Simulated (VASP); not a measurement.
YSi₂ (space group P6/mmm): computed properties

Computed with SCAN meta-GGA, VASP's PBE PAW potentials (set 64) (plane waves; VASP 6.6.1).

space group: P6/mmm (191)
cell: a = b = 4.0281 Å, c = 4.0144 Å, α = β = 90.00°, γ = 120.00°
volume per atom: 18.80 Å³/atom
band gap (over mesh and band path): none (metal, semimetal or under 0.01 eV)
density: 4.27 g/cm³

```xyz
3
Lattice="4.0281 0.0000 0.0000 -2.0140 3.4884 0.0000 0.0000 0.0000 4.0144" Properties=species:S:1:pos:R:3 pbc="T T T"
Y      0.0000     0.0000     0.0000
Si     0.0000     2.3256     2.0072
Si     2.0140     1.1628     2.0072
```

The structure comes from a measured YSi2 entry (P6/mmm) of the Crystallography Open Database, whose conditions weren't checked. It was relaxed first, which changed the volume by +7 %. The cell is an idealised one with every silicon site filled, whereas real hexagonal yttrium disilicide has silicon vacancies, so this change isn't a plain measure of the functional's error. Symmetry was kept, so distortions that lower it aren't found. The electron count is odd and the run is not spin-polarised, which forces a metal.
